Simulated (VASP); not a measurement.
# Mg (P6_3/mmc) in VASP: further runs

The runs below take Mg through single point, with PBE.

All numbers are computed with VASP 6.6.1; they aren't measurements. Logs are shortened: lines on timing, memory, paths and dates and some standing lists are left out, and cuts for length are marked.

## (1) The crystal as given

Symmetry: P6_3/mmc, No. 194, hexagonal system. Conventional cell: a = 3.118 Å, b = 3.118 Å, c = 5.209 Å, α = 90.00°, β = 90.00°, γ = 120.00°. Around Mg (site symmetry -6m2) lie 12 Mg at 3.12 to 3.17 Å.

The cell was built by a generator and needn't be a form met in nature.

## (2) Single point, PBE

The input, INCAR:

```
SYSTEM = Mg
PREC     = Accurate       ! precision mode
ENCUT    = 520            ! plane-wave cutoff, eV
EDIFF    = 1E-6           ! SCF threshold, eV
ISMEAR   = -1             ! smearing method
SIGMA    = 0.1            ! smearing width, eV
LREAL    = .FALSE.        ! projectors in reciprocal space
LASPH    = .TRUE.         ! aspherical terms in the spheres
NELM     = 100            ! most SCF steps
ALGO     = Normal         ! electronic algorithm
ISIF     = 2              ! what is computed and relaxed
LWAVE    = .FALSE.        ! write WAVECAR
LCHARG   = .FALSE.        ! write CHGCAR
GGA      = PE             ! functional
NBANDS   = 9              ! bands
```

The input, KPOINTS:

```
Automatic mesh
0
G
  12 12 6
  0 0 0
```

The input, POSCAR:

```
Mg
1.0
    3.1180000000      0.0000000000      0.0000000000
   -1.5590000000      2.7002672090      0.0000000000
    0.0000000000      0.0000000000      5.2088261669
Mg
2
Direct
    0.0000000000      0.0000000000      0.0000000000
    0.3333333333      0.6666666667      0.5000000000
```

Potentials or basis: VASP PAW PBE potentials, release 64 (Mg).

Started as:

```sh
$ cat potpaw_PBE.64/Mg/POTCAR > POTCAR
$ mpirun -np 1 vasp_std > vasp.out
```

OUTCAR:

```text
SYSTEM = Mg
   PREC = Accurate
   ENCUT = 520
   EDIFF = 1E-6
   ISMEAR = -1
   LREAL = .FALSE.
   LASPH = .TRUE.
   NELM = 100
   ISIF = 2
   GGA = PE

 ion  position               nearest neighbor table
   1  0.000  0.000  0.000-   2 3.17   2 3.17   2 3.17   2 3.17   2 3.17   2 3.17
   2  0.333  0.667  0.500-   1 3.17   1 3.17   1 3.17   1 3.17   1 3.17   1 3.17

  LATTYP: Found a hexagonal cell.
 ALAT       =     3.1180000000
 C/A-ratio  =     1.6705664422

  Lattice vectors:

 A1 = (   3.1180000000,   0.0000000000,   0.0000000000)
 A2 = (  -1.5590000000,   2.7002672090,   0.0000000000)
 A3 = (   0.0000000000,   0.0000000000,   5.2088261669)

Analysis of symmetry for initial positions (statically):
=====================================================================
 Subroutine PRICEL returns:
 Original cell was already a primitive cell.

 Routine SETGRP: Setting up the symmetry group for a
 hexagonal supercell.

 Subroutine GETGRP returns: Found 24 space group operations
 (whereof 12 operations were pure point group operations)
 out of a pool of 24 trial point group operations.

The static configuration has the point symmetry D_3h.
 The point group associated with its full space group is D_6h.

Analysis of symmetry for dynamics (positions and initial velocities):
=====================================================================
 Subroutine PRICEL returns:
 Original cell was already a primitive cell.

 Routine SETGRP: Setting up the symmetry group for a
 hexagonal supercell.

 Subroutine GETGRP returns: Found 24 space group operations
 (whereof 12 operations were pure point group operations)
 out of a pool of 24 trial point group operations.

The dynamic configuration has the point symmetry D_3h.
 The point group associated with its full space group is D_6h.

 Subroutine INISYM returns: Found 24 space group operations
 (whereof 12 operations are pure point group operations),
 and found     1 'primitive' translations

----------------------------------------------------------------------------------------

                                     Primitive cell

  volume of cell :      43.8554

  direct lattice vectors                    reciprocal lattice vectors
     3.118000000  0.000000000  0.000000000     0.320718409  0.185166860  0.000000000
    -1.559000000  2.700267209  0.000000000     0.000000000  0.370333720  0.000000000
     0.000000000  0.000000000  5.208826167     0.000000000  0.000000000  0.191981834

  length of vectors
     3.118000000  3.118000000  5.208826167     0.370333720  0.370333720  0.191981834

  position of ions in fractional coordinates (direct lattice)
     0.000000000  0.000000000  0.000000000
     0.333333333  0.666666667  0.500000000

  ion indices of the primitive-cell ions
   primitive index   ion index
                 1           1
                 2           2

----------------------------------------------------------------------------------------

 KPOINTS: Automatic mesh

Automatic generation of k-mesh.
 Grid dimensions read from file:
 generate k-points for:   12   12    6

 Generating k-lattice:

  Cartesian coordinates                     Fractional coordinates (reciprocal lattice)
     0.026726534  0.015430572  0.000000000     0.083333333  0.000000000  0.000000000
     0.000000000  0.030861143  0.000000000     0.000000000  0.083333333  0.000000000
     0.000000000  0.000000000  0.031996972     0.000000000  0.000000000  0.166666667

  Length of vectors
     0.030861143  0.030861143  0.031996972

  Shift w.r.t. Gamma in fractional coordinates (k-lattice)
     0.000000000  0.000000000  0.000000000

 Subroutine IBZKPT returns following result:
 ===========================================

 Found     76 irreducible k-points:

 Following reciprocal coordinates:
            Coordinates               Weight
  0.000000  0.000000  0.000000      1.000000
  0.083333  0.000000  0.000000      6.000000
  0.166667  0.000000  0.000000      6.000000
  0.250000  0.000000  0.000000      6.000000
  0.333333  0.000000  0.000000      6.000000
  0.416667  0.000000  0.000000      6.000000
[... 16 lines left out ...]
  0.250000  0.000000  0.166667     12.000000
  0.333333  0.000000  0.166667     12.000000
 [... further k-points ...]
   k-points           NKPTS =     76   k-points in BZ     NKDIM =     76   number of bands    NBANDS=      9
   number of dos      NEDOS =    301   number of ions     NIONS =      2
   total plane-waves  NPLWV =  23040
   dimension x,y,z NGX =    24 NGY =   24 NGZ =   40
   dimension x,y,z NGXF=    48 NGYF=   48 NGZF=   80
   ions per type =               2
   NGX,Y,Z   is equivalent  to a cutoff of  12.80, 12.80, 12.77 a.u.
   NGXF,Y,Z  is equivalent  to a cutoff of  25.59, 25.59, 25.53 a.u.
 SYSTEM =  Mg
   PREC   = accura    normal or accurate (medium, high low for compatibility)
   ISTART =      0    job   : 0-new  1-cont  2-samecut
   ICHARG =      2    charge: 1-file 2-atom 10-const
   ISPIN  =      1    spin polarized calculation?
   LNONCOLLINEAR =      F non collinear calculations
   LSORBIT =      F    spin-orbit coupling
   LASPH  =      T    aspherical Exc in radial PAW
   ENCUT  =  520.0 eV  38.22 Ry    6.18 a.u.   5.80  5.80  9.68*2*pi/ulx,y,z
   NELM   =    100;   NELMIN=  2; NELMDL= -5     # of ELM steps
   EDIFF  = 0.1E-05   stopping-criterion for ELM
   LREAL  =      F    real-space projection
   EDIFFG = 0.1E-04   stopping-criterion for IOM
   NSW    =      0    number of steps for IOM
   IBRION =     -1    ionic relax: 0-MD 1-quasi-New 2-CG
   NFREE  =      0    steps in history (QN), initial steepest desc. (CG)
   ISIF   =      2    stress and relaxation
   ISYM   =      2    0-nonsym 1-usesym 2-fastsym
   POTIM  = 0.5000    time-step for ionic-motion
   TEBEG  =    0.0;   TEEND  =   0.0 temperature during run
   PSTRESS=    0.0 pullay stress
   NELECT =       4.0000    total number of electrons
   NUPDOWN=      -1.0000    fix difference up-down
   EMIN   =  10.00;   EMAX   =-10.00  energy-range for DOS
   EFERMI =   0.00;   METHOD = LEGACY
   ISMEAR =    -1;   SIGMA  =   0.10  broadening in eV -4-tet -1-fermi 0-gaus
   EFERMI_NEDOS =   21; number of points for ismear=-14 and -15
   IALGO  =     38    algorithm
   IMIX   =      4    mixing-type and parameters
     AMIX     =   0.40;   BMIX     =  1.00
     AMIX_MAG =   1.60;   BMIX_MAG =  1.00
  volume/ion in A,a.u.               =      21.93       147.98
  Fermi-wavevector in a.u.,A,eV,Ry     =   0.736920  1.392578  7.388667  0.543052
  Thomas-Fermi vector in A             =   1.830477
   LORBIT       =      0    0 simple, 1 ext, 2 COOP (PROOUT), +10 PAW based schemes
   GGA     = PE    functional components
   LHFCALC =     F    Hartree Fock is set to
   AEXX    =    0.0000 exact exchange contribution
   IVDW    =     0    specifies the selected vdW correction
   LEPSILON=     F    determine dielectric tensor
   LRPA    =     F    only Hartree local field effects (RPA)
 non-spin polarized calculation
  energy-cutoff  :      520.00
  volume of cell :       43.86
 maximum number of plane-waves:      1196
 NGX is ok and might be reduce to    24
   NGX = 11   NGY = 11   NGZ = 19

 number of electron       4.0000000 magnetization

 Free energy of the ion-electron system (eV)
  ---------------------------------------------------
  ext. energy  EPLUGINS =         0.00000000
  ---------------------------------------------------
  free energy    TOTEN  =        -3.01115715 eV

  energy without entropy =       -2.98338721  energy(sigma->0) =       -2.99727218

 E-fermi :   2.8701     XC(G=0):  -8.6339

 val. band max:        2.8538399201   @ k =   0.3333   0.3333   0.3333
 cond. band min:       2.8725906598   @ k =   0.3333   0.3333   0.3333
 fundamental gap:      0.0187507397
 Fermi energy:         2.8700981912

 k-point     1 :       0.0000    0.0000    0.0000
  band No.  band energies     occupation
      1      -4.2543      2.00000
      2       0.9696      2.00000
      3       1.3708      2.00000
      4      14.3950      0.00000
      5      14.3950      0.00000
      6      14.6730      0.00000
      7      14.6730      0.00000
      8      14.7375      0.00000
      9      17.0462      0.00000

 k-point     2 :       0.0833    0.0000    0.0000
  band No.  band energies     occupation
      1      -4.1107      2.00000
      2       1.1006      2.00000
      3       1.5104      2.00000
      4      12.0606      0.00000
      5      13.2380      0.00000
      6      13.9445      0.00000
      7      15.4996      0.00000
      8      15.9784      0.00000
      9      16.7702      0.00000

 k-point     3 :       0.1667    0.0000    0.0000
  band No.  band energies     occupation
      1      -3.6810      2.00000
      2       1.4938      2.00000
      3       1.9237      1.99984
      4       9.4332      0.00000
      5      12.1777      0.00000
      6      12.6270      0.00000
      7      14.1537      0.00000
      8      14.9282      0.00000
      9      16.6713      0.00000

 k-point     4 :       0.2500    0.0000    0.0000
  band No.  band energies     occupation
      1      -2.9694      2.00000
      2       2.1501      1.99851
      3       2.5868      1.88885
      4       6.9961      0.00000
      5      11.1597      0.00000
      6      11.3512      0.00000
      7      11.6739      0.00000
      8      13.5478      0.00000
      9      15.7560      0.00000
[... 205 lines left out ...]
 k-point    22 :       0.1667    0.0000    0.1667
  band No.  band energies     occupation
      1      -3.5274      2.00000
      2       0.0798      2.00000
      3       3.5997      0.00136
      4       9.5616      0.00000
      5      12.3047      0.00000
      6      12.3182      0.00000
      7      13.0486      0.00000
      8      14.5234      0.00000
      9      15.3534      0.00000

 k-point    23 :       0.2500    0.0000    0.1667
  band No.  band energies     occupation
      1      -2.8170      2.00000
      2       0.7588      2.00000
      3       4.2214      0.00000
      4       7.1497      0.00000
      5      10.1966      0.00000
      6      11.4790      0.00000
      7      12.1539      0.00000
      8      13.9910      0.00000
      9      14.5622      0.00000

 k-point    24 :       0.3333    0.0000    0.1667
  band No.  band energies     occupation
      1      -1.8320      2.00000
      2       1.6885      1.99999
      3       4.4930      0.00000
      4       5.5644      0.00000
      5       8.0994      0.00000
      6      10.8526      0.00000
      7      10.8893      0.00000
      8      12.8262      0.00000
      9      13.9635      0.00000

 [... further k-points ...]
[... 5 lines left out ...]
  --------------------------------------------------------------------------------------
  -------------------------------------------------------------------------------------
  Total        0.7368503      0.7368503     -0.0360331      0.0000000      0.0000000      0.0000000
  in kB       26.9195094     26.9195094     -1.3164038      0.0000000      0.0000000      0.0000000
  external PRESSURE =      17.5075384 kB  Pullay stress =       0.0000000 kB

 VOLUME and BASIS-vectors are now :
 -----------------------------------------------------------------------------
  energy-cutoff  :      520.00
  volume of cell :       43.86
      direct lattice vectors                 reciprocal lattice vectors
     3.118000000  0.000000000  0.000000000     0.320718409  0.185166860  0.000000000
    -1.559000000  2.700267209  0.000000000     0.000000000  0.370333720  0.000000000
     0.000000000  0.000000000  5.208826167     0.000000000  0.000000000  0.191981834

 POSITION                                       TOTAL-FORCE (eV/Angst)
 -----------------------------------------------------------------------------------
      0.00000      0.00000      0.00000         0.000000      0.000000      0.000000
     -0.00000      1.80018      2.60441         0.000000      0.000000      0.000000
 -----------------------------------------------------------------------------------
    total drift:                               -0.000000      0.000000      0.000000

  FREE ENERGIE OF THE ION-ELECTRON SYSTEM (eV)
  ---------------------------------------------------
  free  energy   TOTEN  =        -3.0111571497 eV

  energy  without entropy=       -2.9833872078  energy(sigma->0) =       -2.99727218
```

Run time: 13 s. Hardware: 1 thread of Intel Xeon Platinum 8488C (Sapphire Rapids), shared host; peak memory 0.17 GiB.

What came out:

- Free energy: -3.0112 eV
- Pressure: 1.8 GPa
- Band gap on the k mesh: none (metal or under the smearing width)

Levels at points of the mesh, in eV from the Fermi level:
```
           k point  band 1  band 2  band 3  band 4  band 5  band 6
(0.00, 0.00, 0.00)   -7.12   -1.90   -1.50   11.52   11.52   11.80
(0.50, 0.00, 0.00)   -2.14   -2.06    2.70    2.99    3.22    3.71
(0.00, 0.00, 0.50)   -5.74   -5.74    4.74    4.74   12.25   12.25
(0.50, 0.00, 0.50)   -1.11   -1.11   -0.37   -0.37    8.15    8.15
```

## (3) Single point, PBE

This run uses another cell than the first one, of 22.19 Å³/atom, 1.012 times its volume.

The input, INCAR:

```
PREC = Accurate ; ENCUT = 520
EDIFF = 1E-6 ; ISMEAR = -1
SIGMA = 0.1 ; LREAL = F
LASPH = T ; NELM = 100
ALGO = Normal ; ISIF = 2
LWAVE = F ; LCHARG = F
GGA = PE ; NBANDS = 9
```

The input, KPOINTS:

```
regular mesh
0
Gamma
  12 12 6
```

POSCAR: that of step 2 with these lines changed.

```diff
@@ -4,3 +4,3 @@
    -1.5590000000      2.7002672090      0.0000000000
-    0.0000000000      0.0000000000      5.2088261669
+    0.0000000000      0.0000000000      5.2719987461
 Mg
```

Potentials or basis: VASP PAW PBE potentials, release 64 (Mg).

Started as:

```sh
$ cat potpaw_PBE.64/Mg/POTCAR > POTCAR
$ mpirun -np 1 vasp_std > vasp.out
```

It took 16 s on 1 thread of Intel Xeon Platinum 8488C (Sapphire Rapids), shared host; peak memory 0.17 GiB.

It converged, with:

| Property | Result |
| --- | --- |
| Free energy | -3.0093 eV |
| Pressure | 1.3 GPa |
| Band gap on the k mesh | none (metal or under the smearing width) |

Stress tensor (GPa, compression positive):
```
 2.43  0.00  0.00
 0.00  2.43  0.00
 0.00  0.00 -0.97
```

Levels at points of the mesh, in eV from the Fermi level:
```
           k point  band 1  band 2  band 3  band 4  band 5  band 6
(0.00, 0.00, 0.00)   -7.08   -1.95   -1.62   11.57   11.57   11.65
(0.50, 0.00, 0.00)   -2.10   -2.01    2.67    2.96    3.10    3.61
(0.00, 0.00, 0.50)   -5.73   -5.73    4.52    4.52   12.28   12.28
(0.50, 0.00, 0.50)   -1.09   -1.09   -0.36   -0.36    8.08    8.08
```
